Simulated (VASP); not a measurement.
**BaZnPF: formation energy of a vacancy on the Zn site**

How easily does a vacancy on the Zn site form in BaZnPF? The host is relaxed first, then a supercell is run with and without the defect. The start is a cell from a database of measured crystal structures.

Method: PBE; plane waves and PAW (Ba_sv, Zn, P, F), in the first sound run; inputs show where later runs differ, in VASP 6.6.1.

### 1. The host crystal

Symmetry: P4/nmm, No. 129, tetragonal system. The conventional cell has a = 4.156 Å, b = 4.156 Å, c = 9.457 Å, α = 90.00°, β = 90.00°, γ = 90.00°. Nearest to Ba lie 4 F at 2.62 Å and 4 P at 3.41 Å. Nearest to Zn lie 4 P at 2.51 Å. Nearest to P lie 4 Zn at 2.51 Å and 4 Ba at 3.41 Å. Nearest to F lie 4 Ba at 2.62 Å. Farther neighbours and most contacts between anions are not listed.

As a file:

```xyz
8
Lattice="4.1563 0.0000 0.0000 0.0000 4.1563 0.0000 0.0000 0.0000 9.4574" Properties=species:S:1:pos:R:3 pbc="T T T"
Ba    0.0000    2.0782    6.3197
Ba    2.0782    0.0000    3.1377
Zn    0.0000    0.0000    0.0000
Zn    2.0782    2.0782    0.0000
P     2.0782    0.0000    8.0473
P     0.0000    2.0782    1.4101
F     0.0000    0.0000    4.7287
F     2.0782    2.0782    4.7287
```

### 2. The host at zero pressure

The later steps need the crystal at this functional's own lattice; a raised cutoff keeps the stress reliable while the cell changes.

INCAR

```
SYSTEM = BaZnPF
PREC = Accurate
ENCUT = 520
EDIFF = 1E-06
NELM = 120
ISMEAR = 0
SIGMA = 0.05
LREAL = .FALSE.
ALGO = Normal
GGA = PE
NBANDS = 42
LORBIT = 11
LWAVE = .FALSE.
LCHARG = .FALSE.
KPAR = 4
LASPH = .TRUE.
IBRION = 2
NSW = 40
ISIF = 3
EDIFFG = -0.02
POTIM = 0.4
```

POSCAR

```
BaZnPF
1.0
    4.1563400000      0.0000000000      0.0000000000
    0.0000000000      4.1563400000      0.0000000000
    0.0000000000      0.0000000000      9.4574300000
Ba Zn P F
2 2 2 2
Direct
    0.0000000000      0.5000000000      0.6682300000
    0.5000000000      0.0000000000      0.3317700000
    0.0000000000      0.0000000000      0.0000000000
    0.5000000000      0.5000000000      0.0000000000
    0.5000000000      0.0000000000      0.8509000000
    0.0000000000      0.5000000000      0.1491000000
    0.0000000000      0.0000000000      0.5000000000
    0.5000000000      0.5000000000      0.5000000000
```

KPOINTS

```
Automatic mesh
0
Gamma
5 5 2
0 0 0
```

PAW data sets: Ba_sv, Zn, P and F (PBE family, release 64).

On the command line:

```sh
> mpirun -np 4 vasp_std
```

The log of the run:

```text
[banner, memory and clock lines left out]
running    4 mpi-ranks, on    1 nodes
 distrk:  each k-point on    1 cores,    4 groups
 distr:  one band on    1 cores,    1 groups

 POSCAR found type information on POSCAR BaZnP F
 POSCAR found :  4 types and       8 ions
 LDA part: xc-table for (Slater+PW92), standard interpolation
 POSCAR, INCAR and KPOINTS ok, starting setup
 FFT: planning ... GRIDC
 FFT: planning ... GRID_SOFT
 FFT: planning ... GRID
 WAVECAR not read
 entering main loop
       N       E                     dE             d eps       ncg     rms          rms(c)
DAV:   1     0.668463872216E+03    0.66846E+03   -0.31301E+04  1008   0.172E+03
DAV:   2     0.490822406479E+02   -0.61938E+03   -0.59059E+03  1096   0.415E+02
DAV:   3    -0.343274713018E+02   -0.83410E+02   -0.82330E+02  1178   0.164E+02
DAV:   4    -0.385230660758E+02   -0.41956E+01   -0.41848E+01  1336   0.319E+01
DAV:   5    -0.386632252613E+02   -0.14016E+00   -0.14009E+00  1472   0.583E+00    0.120E+01
DAV:   6    -0.353089673227E+02    0.33543E+01   -0.13508E+01  1386   0.448E+01    0.794E+00
DAV:   7    -0.353790070648E+02   -0.70040E-01   -0.31180E+00  1224   0.973E+00    0.435E+00
DAV:   8    -0.353591054090E+02    0.19902E-01   -0.22179E-01  1246   0.303E+00    0.128E+00
DAV:   9    -0.353575647018E+02    0.15407E-02   -0.52681E-02  1504   0.184E+00    0.243E-01
DAV:  10    -0.353590056880E+02   -0.14410E-02   -0.86484E-03  1180   0.464E-01    0.177E-01
DAV:  11    -0.353601485365E+02   -0.11428E-02   -0.17983E-03  1286   0.296E-01    0.566E-02
DAV:  12    -0.353602317924E+02   -0.83256E-04   -0.54398E-04  1436   0.170E-01    0.168E-02
DAV:  13    -0.353602461074E+02   -0.14315E-04   -0.59094E-05  1144   0.447E-02    0.898E-03
DAV:  14    -0.353602469351E+02   -0.82772E-06   -0.58889E-06  1272   0.125E-02
   1 F= -.35360247E+02 E0= -.35360247E+02  d E =-.353602E+02
 curvature:   0.00 expect dE= 0.000E+00 dE for cont linesearch  0.000E+00
 trial: gam= 0.00000 g(F)=  0.684E-02 g(S)=  0.482E-01 ort = 0.000E+00 (trialstep = 0.100E+01)
 search vector abs. value=  0.550E-01
 bond charge predicted
       N       E                     dE             d eps       ncg     rms          rms(c)
DAV:   1    -0.358091511632E+02   -0.44891E+00   -0.82203E+00  1114   0.260E+01    0.480E+00
DAV:   2    -0.354378211070E+02    0.37133E+00   -0.16868E+00  1152   0.141E+01    0.147E+00
DAV:   3    -0.353998869454E+02    0.37934E-01   -0.59167E-02  1198   0.141E+00    0.799E-01
DAV:   4    -0.353867450928E+02    0.13142E-01   -0.37164E-02  1330   0.843E-01    0.186E-01
DAV:   5    -0.353865097698E+02    0.23532E-03   -0.26409E-03  1310   0.298E-01    0.126E-01
DAV:   6    -0.353864507939E+02    0.58976E-04   -0.53737E-04  1194   0.137E-01    0.395E-02
DAV:   7    -0.353864340309E+02    0.16763E-04   -0.10130E-04  1312   0.795E-02    0.110E-02
DAV:   8    -0.353864354085E+02   -0.13776E-05   -0.21528E-05  1216   0.260E-02    0.813E-03
DAV:   9    -0.353864361109E+02   -0.70234E-06   -0.14195E-06   752   0.783E-03
   2 F= -.35386436E+02 E0= -.35386436E+02  d E =-.261892E-01
[...]
3 F= -.35386455E+02 E0= -.35386455E+02  d E =-.262081E-01
[...]
4 F= -.35387684E+02 E0= -.35387684E+02  d E =-.122873E-02
 trial-energy change:   -0.001229  1 .order   -0.001224   -0.001415   -0.001033
 step:   3.1469(harm=  3.6809)  dis= 0.01500  next Energy=   -35.388852 (dE=-0.240E-02)
 bond charge predicted
       N       E                     dE             d eps       ncg     rms          rms(c)
DAV:   1    -0.353886883094E+02   -0.10045E-02   -0.18792E-01  1008   0.160E+00    0.224E-01
DAV:   2    -0.353891618549E+02   -0.47355E-03   -0.95600E-03  1172   0.493E-01    0.100E-01
DAV:   3    -0.353890741933E+02    0.87662E-04   -0.31638E-04  1416   0.101E-01    0.647E-02
DAV:   4    -0.353890423678E+02    0.31826E-04   -0.12435E-04  1214   0.641E-02    0.177E-02
DAV:   5    -0.353890425420E+02   -0.17423E-06   -0.23336E-05  1124   0.258E-02    0.892E-03
DAV:   6    -0.353890424000E+02    0.14201E-06   -0.97138E-07   774   0.505E-03
   5 F= -.35389042E+02 E0= -.35389042E+02  d E =-.258734E-02
 curvature:  -1.80 expect dE=-0.939E-04 dE for cont linesearch -0.542E-04
 trial: gam=-0.10764 g(F)=  0.262E-04 g(S)=  0.258E-04 ort = 0.209E-03 (trialstep = 0.143E+01)
 search vector abs. value=  0.239E-04
 reached required accuracy - stopping structural energy minimisation
```

The job ended after 49 s (4 MPI ranks of Intel Xeon Platinum 8488C (Sapphire Rapids), shared host; peak memory 1.3 GiB).

The logs omit lines about the potential files and the build; timing stands in the text.

OUTCAR, selected parts (step 2):

```text
ion  position               nearest neighbor table
   1  0.000  0.500  0.668-   7 2.62   8 2.62   7 2.62   8 2.62   5 3.41   5 3.41   5 3.41   5 3.41
                             4 3.76   3 3.76   4 3.76   3 3.76   2 4.33   2 4.33   2 4.33   2 4.33
   2  0.500  0.000  0.332-   7 2.62   8 2.62   8 2.62   7 2.62   6 3.41   6 3.41   6 3.41   6 3.41
                             3 3.76   4 3.76   4 3.76   3 3.76   1 4.33   1 4.33   1 4.33   1 4.33
   3  0.000  0.000  0.000-   5 2.51   6 2.51   6 2.51   5 2.51   4 2.94   4 2.94   4 2.94   4 2.94
                             2 3.76   1 3.76   2 3.76   1 3.76
   4  0.500  0.500  0.000-   5 2.51   6 2.51   5 2.51   6 2.51   3 2.94   3 2.94   3 2.94   3 2.94
                             1 3.76   2 3.76   2 3.76   1 3.76
   5  0.500  0.000  0.851-   3 2.51   4 2.51   4 2.51   3 2.51   1 3.41   1 3.41   1 3.41   1 3.41

  LATTYP: Found a simple tetragonal cell.
 ALAT       =     4.1563400000
 C/A-ratio  =     2.2754226074

 Subroutine GETGRP returns: Found 16 space group operations
 (whereof  8 operations were pure point group operations)

The static configuration has the point symmetry D_2d.
 The point group associated with its full space group is D_4h.

 Found     12 irreducible k-points:

   k-points           NKPTS =     12   k-points in BZ     NKDIM =     12   number of bands    NBANDS=     42

   dimension x,y,z NGX =    32 NGY =   32 NGZ =   70
   dimension x,y,z NGXF=    64 NGYF=   64 NGZF=  140

   ENCUT  =  520.0 eV  38.22 Ry    6.18 a.u.   7.73  7.73 17.58*2*pi/ulx,y,z

   NELECT =      68.0000    total number of electrons

 k-points in reciprocal lattice and weights: Automatic mesh
   0.00000000  0.00000000  0.00000000       0.020
   0.20000000  0.00000000  0.00000000       0.080
   0.40000000  0.00000000  0.00000000       0.080
   0.20000000  0.20000000  0.00000000       0.080
   0.40000000  0.20000000  0.00000000       0.160
   0.40000000  0.40000000  0.00000000       0.080
   0.00000000  0.00000000  0.50000000       0.020
   0.20000000  0.00000000  0.50000000       0.080
   0.40000000  0.00000000  0.50000000       0.080
   0.20000000  0.20000000  0.50000000       0.080
   0.40000000  0.20000000  0.50000000       0.160
   0.40000000  0.40000000  0.50000000       0.080

 average (electrostatic) potential at core
       1 -36.3364       2 -36.3364       3 -36.1941       4 -36.1941       5 -84.5378
       6 -84.5378       7 -76.6533       8 -76.6533

 E-fermi :   3.2637

 k-point     1 :       0.0000    0.0000    0.0000
  band No.  band energies     occupation
    ...
     30       0.9079      2.00000
     31       0.9079      2.00000
     32       2.5482      2.00000
     33       3.0533      2.00000
     34       3.0533      2.00000
     35       3.4695      0.00000
     36       4.6711      0.00000
     37       5.3779      0.00000
     38       5.4464      0.00000
     39       6.6427      0.00000
    ...

 k-point     2 :       0.2000    0.0000    0.0000
  band No.  band energies     occupation
    ...
     30      -0.3799      2.00000
     31       1.1728      2.00000
     32       2.0559      2.00000
     33       2.5851      2.00000
     34       2.9181      2.00000
     35       4.3371      0.00000
     36       5.6209      0.00000
     37       5.7547      0.00000
     38       6.2222      0.00000
     39       6.8305      0.00000
    ...

 k-point     3 :       0.4000    0.0000    0.0000
  band No.  band energies     occupation
    ...
     30      -0.9836      2.00000
     31       1.8061      2.00000
     32       1.8355      2.00000
     33       2.3796      2.00000
     34       2.4783      2.00000
     35       4.9198      0.00000
     36       5.2555      0.00000
     37       5.6353      0.00000
     38       6.6717      0.00000
     39       6.8408      0.00000
    ...

  Total       -0.0209315     -0.0209315      0.0669347      0.0000000      0.0000000      0.0000000
  in kB       -0.1999749     -0.1999749      0.6394792      0.0000000      0.0000000      0.0000000
  external PRESSURE =       0.0798431 kB  Pullay stress =       0.0000000 kB

  energy-cutoff  :      520.00
  volume of cell :      167.70
      direct lattice vectors                 reciprocal lattice vectors
     4.189409126  0.000000000 -0.000000000     0.238697146  0.000000000  0.000000000
     0.000000000  4.189409126 -0.000000000     0.000000000  0.238697146  0.000000000
     0.000000000  0.000000000  9.554987555     0.000000000  0.000000000  0.104657384

 POSITION                                       TOTAL-FORCE (eV/Angst)
 -----------------------------------------------------------------------------------
      0.00000      2.09470      6.40279         0.000000      0.000000     -0.000364
      2.09470      0.00000      3.15220         0.000000      0.000000      0.000364
      0.00000      0.00000     -0.00000         0.000000      0.000000      0.000000
      2.09470      2.09470      9.55499        -0.000000     -0.000000      0.000000
      2.09470      0.00000      8.14464         0.000000      0.000000      0.018435
      0.00000      2.09470      1.41034        -0.000000      0.000000     -0.018435
      0.00000      0.00000      4.77749         0.000000     -0.000000      0.000000
      2.09470      2.09470      4.77749        -0.000000      0.000000      0.000000
 -----------------------------------------------------------------------------------
    total drift:                                0.000000      0.000000      0.000000

  FREE ENERGIE OF THE ION-ELECTRON SYSTEM (eV)
  ---------------------------------------------------
  free  energy   TOTEN  =       -35.3890424000 eV

  energy  without entropy=      -35.3890423999  energy(sigma->0) =      -35.38904240

 reached required accuracy - stopping structural energy minimisation

 total charge
# of ion       s       p       d       tot
------------------------------------------
    1        2.003   5.625   0.260   7.888
    2        2.003   5.625   0.260   7.888
    3        0.523   0.445   9.763  10.730
    4        0.523   0.445   9.763  10.730
    5        1.028   1.475   0.000   2.503
    6        1.028   1.475   0.000   2.503
    7        1.737   4.363   0.000   6.100
    8        1.737   4.363   0.000   6.100
--------------------------------------------------
tot         10.582  23.815  20.045  54.442

[... 3 further parts left out ...]
```

CONTCAR:

```
BaZnPF
   1.00000000000000
     4.1894091261083650    0.0000000000000000   -0.0000000000000000
     0.0000000000000000    4.1894091261083650   -0.0000000000000000
     0.0000000000000000    0.0000000000000000    9.5549875554327794
  Ba              Zn              P               F
     2     2     2     2
Direct
     0.0000000000000000    0.5000000000000000    0.6700992224305615
     0.5000000000000000    0.0000000000000000    0.3299007775694384
     0.0000000000000000    0.0000000000000000    0.0000000000000000
     0.5000000000000000    0.5000000000000000    1.0000000000000000
     0.5000000000000000    0.0000000000000000    0.8523970059194880
     0.0000000000000000    0.5000000000000000    0.1476029940805121
     0.0000000000000000    0.0000000000000000    0.5000000000000000
     0.5000000000000000    0.5000000000000000    0.5000000000000000
```

The gap is read on the k-mesh alone, so it is an upper bound where the band edges lie off the mesh. Harder data sets than Ba_sv exist (the GW ones), and pressures, volumes and forces can shift noticeably with them. The run keeps the 16 symmetry operations of its start, so it cannot find a distortion of lower symmetry.

The steps of the relaxation:

| step | energy less that of the first step (eV) | largest force (eV/Å) | pressure (GPa) | volume (Å³) |
| --- | --- | --- | --- | --- |
| 1 | 0.0000 | 0.2970 | 1.79 | 163.38 |
| 2 | -0.0262 | 0.1276 | -0.08 | 167.73 |
| 3 | -0.0262 | 0.1239 | -0.02 | 167.61 |
| 4 | -0.0274 | 0.0905 | -0.02 | 167.64 |
| 5 | -0.0288 | 0.0184 | 0.01 | 167.70 |

| conventional cell, symmetrised | before | after | change |
| --- | --- | --- | --- |
| a (Å) | 4.156 | 4.189 | +0.8 % |
| b (Å) | 4.156 | 4.189 | +0.8 % |
| c (Å) | 9.457 | 9.555 | +1.0 % |
| volume (Å³/atom) | 20.42 | 20.96 | +2.6 % |

The atoms that moved most (Å, as changes of fractional coordinates times the final cell):

| atom | dx | dy | dz | length |
| --- | --- | --- | --- | --- |
| Ba1 | 0.000 | 0.000 | 0.018 | 0.018 |
| Ba2 | 0.000 | 0.000 | -0.018 | 0.018 |
| P6 | 0.000 | 0.000 | -0.014 | 0.014 |
| P5 | 0.000 | 0.000 | 0.014 | 0.014 |

The relaxed structure:

```cif
data_structure
_symmetry_space_group_name_H-M 'P 1'
_symmetry_Int_Tables_number 1
_cell_length_a 4.1894
_cell_length_b 4.1894
_cell_length_c 9.5550
_cell_angle_alpha 90.000
_cell_angle_beta 90.000
_cell_angle_gamma 90.000
_cell_volume 167.70
loop_
_atom_site_label
_atom_site_type_symbol
_atom_site_fract_x
_atom_site_fract_y
_atom_site_fract_z
_atom_site_occupancy
Ba1 Ba 0.00000 0.50000 0.67010 1
Ba2 Ba 0.50000 0.00000 0.32990 1
Zn3 Zn 0.00000 0.00000 0.00000 1
Zn4 Zn 0.50000 0.50000 0.00000 1
P5 P 0.50000 0.00000 0.85240 1
P6 P 0.00000 0.50000 0.14760 1
F7 F 0.00000 0.00000 0.50000 1
F8 F 0.50000 0.50000 0.50000 1
```

A gap read on the k-mesh alone can miss the band edges.

Numbers from this step:

```yaml
electronic_cycles: 39
electrons: 68
free_energy_toten: -35.39 eV
fermi_energy: 3.264 eV
labelled_metallic_from_the_levels_on_this_mesh: no
gap_on_the_k_mesh: 0.4162 eV
least_direct_gap_on_the_k_mesh: 0.4162 eV
```

The run ended after 5 ionic steps, 0.029 eV below its first step, once forces and stress met EDIFFG = -0.02.

[end of part 1 of 10]

[Lines on the potential files, build, host, timing and source positions are cut from VASP's logs without a mark.]

[Logs are printed without paths, hosts, clocks, repeated set-up lines and the standing remarks that a program may print on its own settings, such as how far it seeks lower states.]

[Hosts, paths, dates, database ids (printed as entryN), source tags and the programs' standing remarks are cut or masked in the printed files.]

[In band tables of VASP the shares of atoms and orbitals are scaled to a sum of 1 inside the atoms' spheres.]

[Runs that stopped without an error message from VASP are left out.]
